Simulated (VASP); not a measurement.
Level of theory: PBE GGA, VASP's PBE PAW potentials (set 64) (plane waves; VASP).

The input files of a VASP run:

### INCAR
```
ALGO  =  Normal
EDIFF  =  1E-6
EDIFFG  =  -0.02
ENCUT  =  500
GGA  =  PE
IBRION  =  2
ISIF  =  3
ISMEAR  =  0
LASPH  =  .True.
LCHARG  =  .False.
LMAXMIX  =  4
LREAL  =  .False.
LWAVE  =  .False.
NELM  =  100
NSW  =  40
PREC  =  Accurate
PSTRESS  =  450
SIGMA  =  0.05
SYSTEM  =  GaP
```

**KPOINTS**
```
K-points
0
gamma
9 9 9
```

File POSCAR:
```
GaP
1
    0.0000000000     2.5456462245     2.5456462245
    2.5456462245     0.0000000000     2.5456462245
    2.5456462245     2.5456462245     0.0000000000
Ga P
1 1
Direct
  0.0000000000   0.0000000000   0.0000000000
  0.2500000000   0.2500000000   0.2500000000
```

POTCAR, in this order: Ga_d P (PBE.64 set). Program: vasp_std.

The run wrote:

**OSZICAR**
```
       N       E                     dE             d eps       ncg     rms          rms(c)
DAV:   1     0.792506322356E+02    0.79251E+02   -0.93384E+03   934   0.211E+03
DAV:   2    -0.275707130041E+01   -0.82008E+02   -0.78625E+02   950   0.334E+02
DAV:   3    -0.870118477816E+01   -0.59441E+01   -0.59063E+01  1188   0.762E+01
DAV:   4    -0.880550403712E+01   -0.10432E+00   -0.10425E+00  1066   0.104E+01
DAV:   5    -0.880804095596E+01   -0.25369E-02   -0.25367E-02  1148   0.149E+00    0.543E+00
DAV:   6    -0.851041671670E+01    0.29762E+00   -0.49741E-01  1420   0.166E+01    0.363E+00
DAV:   7    -0.846193271859E+01    0.48484E-01   -0.18874E-01  1132   0.382E+00    0.140E+00
DAV:   8    -0.846138612376E+01    0.54659E-03   -0.19160E-02  1095   0.231E+00    0.342E-01
DAV:   9    -0.846166814053E+01   -0.28202E-03   -0.18625E-03  1173   0.798E-01    0.782E-02
DAV:  10    -0.846167173950E+01   -0.35990E-05   -0.12740E-04  1382   0.133E-01    0.315E-02
DAV:  11    -0.846171913138E+01   -0.47392E-04   -0.58191E-05   980   0.687E-02    0.508E-03
DAV:  12    -0.846171945038E+01   -0.31900E-06   -0.21022E-06  1136   0.225E-02
   1 F= 0.80500122E+00 E0= 0.80500122E+00  d E =0.805001E+00
       N       E                     dE             d eps       ncg     rms          rms(c)
DAV:   1    -0.156709829689E+02   -0.72093E+01   -0.88174E+01  1205   0.197E+02    0.213E+01
DAV:   2    -0.755496432109E+01    0.81160E+01   -0.27438E+01  1145   0.277E+02    0.655E+00
DAV:   3    -0.637987518885E+01    0.11751E+01   -0.17335E+00  1070   0.267E+01    0.392E+00
DAV:   4    -0.598953053214E+01    0.39034E+00   -0.33685E-01  1320   0.660E+00    0.236E+00
DAV:   5    -0.598777917966E+01    0.17514E-02   -0.10081E-02  1161   0.127E+00    0.218E+00
DAV:   6    -0.597652269410E+01    0.11256E-01   -0.19575E-02  1505   0.498E+00    0.143E-01
DAV:   7    -0.597670444683E+01   -0.18175E-03   -0.30979E-03   960   0.539E-01    0.285E-01
DAV:   8    -0.597669363745E+01    0.10809E-04   -0.10030E-03  1389   0.102E+00    0.136E-01
DAV:   9    -0.597663702614E+01    0.56611E-04   -0.15283E-04  1359   0.394E-01    0.254E-02
DAV:  10    -0.597663567991E+01    0.13462E-05   -0.94782E-06  1437   0.806E-02    0.157E-02
DAV:  11    -0.597663544539E+01    0.23452E-06   -0.12339E-06   544   0.213E-02
   2 F= 0.13689884E+01 E0= 0.13689884E+01  d E =0.563987E+00
       N       E                     dE             d eps       ncg     rms          rms(c)
DAV:   1    -0.120648019545E+02   -0.60882E+01   -0.58594E+01  1225   0.252E+02    0.118E+01
DAV:   2    -0.896699577597E+01    0.30978E+01   -0.44714E+00  1160   0.494E+01    0.574E+00
DAV:   3    -0.806784473917E+01    0.89915E+00   -0.13852E+00  1225   0.315E+01    0.100E+00
DAV:   4    -0.799610411341E+01    0.71741E-01   -0.22311E-01  1152   0.121E+01    0.476E-01
DAV:   5    -0.798936425883E+01    0.67399E-02   -0.21787E-02  1206   0.388E+00    0.405E-01
DAV:   6    -0.798753569254E+01    0.18286E-02   -0.48263E-03  1105   0.146E+00    0.117E-01
DAV:   7    -0.798719594466E+01    0.33975E-03   -0.16065E-03  1240   0.130E+00    0.545E-02
DAV:   8    -0.798722632319E+01   -0.30379E-04   -0.21460E-04   975   0.149E-01    0.290E-02
DAV:   9    -0.798722142012E+01    0.49031E-05   -0.13736E-05  1353   0.107E-01    0.139E-02
DAV:  10    -0.798722140206E+01    0.18056E-07   -0.28885E-06   800   0.441E-02
   3 F= 0.69734841E+00 E0= 0.69734841E+00  d E =-.107653E+00
       N       E                     dE             d eps       ncg     rms          rms(c)
DAV:   1    -0.795614284714E+01    0.31079E-01   -0.28448E-02  1230   0.438E+00    0.298E-01
DAV:   2    -0.795427352850E+01    0.18693E-02   -0.32785E-03  1180   0.194E+00    0.130E-01
DAV:   3    -0.795383394215E+01    0.43959E-03   -0.38813E-04  1215   0.570E-01    0.348E-02
DAV:   4    -0.795378668230E+01    0.47260E-04   -0.62893E-05  1154   0.124E-01    0.110E-02
DAV:   5    -0.795378368452E+01    0.29978E-05   -0.20597E-06   805   0.236E-02    0.583E-03
DAV:   6    -0.795378367380E+01    0.10720E-07   -0.69301E-07   465   0.133E-02
   4 F= 0.69695113E+00 E0= 0.69695113E+00  d E =-.108050E+00
```

OUTCAR:
```
------------------------ aborting loop because EDIFF is reached ----------------------------------------
  FORCE on cell =-STRESS in cart. coord.  units (eV):
  Direction    XX          YY          ZZ          XY          YZ          ZX
  --------------------------------------------------------------------------------------
  Total        8.6478604      8.6478604      8.6478604      0.0000000      0.0000000     -0.0000000
  in kB      449.8504799    449.8504799    449.8504799      0.0000000      0.0000000     -0.0000000
  external PRESSURE =      -0.1495201 kB  Pullay stress =     450.0000000 kB
  volume of cell :       30.80
      direct lattice vectors                 reciprocal lattice vectors
     0.000000000  2.487942604  2.487942604    -0.200969266  0.200969266  0.200969266
     2.487942604 -0.000000000  2.487942604     0.200969266 -0.200969266  0.200969266
     2.487942604  2.487942604 -0.000000000     0.200969266  0.200969266 -0.200969266
  FREE ENERGIE OF THE ION-ELECTRON SYSTEM (eV)
  ---------------------------------------------------
  free  energy   TOTEN  =        -7.9537836738 eV

  energy  without entropy=       -7.9537836738  energy(sigma->0) =       -7.95378367
  enthalpy is  TOTEN    =         0.6969511258 eV   P V=        8.6507347996

 reached required accuracy - stopping structural energy minimisation
```
(Selected blocks of OUTCAR.)

**CONTCAR**
```
GaP
   1.00000000000000
     0.0000000000000000    2.4879426039143091    2.4879426039143091
     2.4879426039143091   -0.0000000000000000    2.4879426039143091
     2.4879426039143091    2.4879426039143091   -0.0000000000000000
  Ga              P
     1     1
Direct
     1.0000000000000000    1.0000000000000000    1.0000000000000000
     0.2500000000000000    0.2500000000000000    0.2500000000000000
```

**OUTCAR**
```
 val. band max:        7.9113668792   @ k =   0.0000   0.0000   0.0000

 cond. band min:       8.8374716659   @ k =   0.4444   0.4444   0.0000


 Fermi energy:         8.1090089560

 k-point     1 :       0.0000    0.0000    0.0000
  band No.  band energies     occupation
      1      -7.4540      2.00000
      2      -7.4540      2.00000
      3      -7.4540      2.00000
      4      -7.2380      2.00000
      5      -7.2379      2.00000
      6      -7.0137      2.00000
      7       7.9114      2.00000
      8       7.9114      2.00000
      9       7.9114      2.00000
     10      11.5707      0.00000
     11      11.5707      0.00000
     12      11.5707      0.00000
     13      12.0871      0.00000

 k-point     2 :       0.1111    0.0000    0.0000
  band No.  band energies     occupation
      1      -7.5161      2.00000
      2      -7.4452      2.00000
      3      -7.4452      2.00000
      4      -7.2384      2.00000
      5      -7.2384      2.00000
      6      -6.7558      2.00000
      7       6.3686      2.00000
      8       7.6164      2.00000
      9       7.6164      2.00000
     10      11.4688      0.00000
     11      11.9842      0.00000
     12      11.9842      0.00000
     13      13.2908      0.00000

 k-point     3 :       0.2222    0.0000    0.0000
  band No.  band energies     occupation
      1      -7.5942      2.00000
      2      -7.4255      2.00000
      3      -7.4255      2.00000
      4      -7.2368      2.00000
      5      -7.2368      2.00000
      6      -6.0976      2.00000
      7       3.8416      2.00000
      8       7.0618      2.00000
      9       7.0618      2.00000
     10      11.0071      0.00000
     11      12.5973      0.00000
     12      12.5973      0.00000
     13      15.3214      0.00000

 k-point     4 :       0.3333    0.0000    0.0000
  band No.  band energies     occupation
      1      -7.6498      2.00000
      2      -7.4081      2.00000
      3      -7.4081      2.00000
...
```

Energy and stress use the plane-wave basis of the starting cell.

The compound is GaP in the zinc blende structure. This run relaxes it under an external pressure of 45 GPa. Real GaP turns into a denser, metallic phase well below this pressure, so the zinc blende cell and its gap are hypothetical here. Symmetry was kept, so distortions that lower it aren't found.
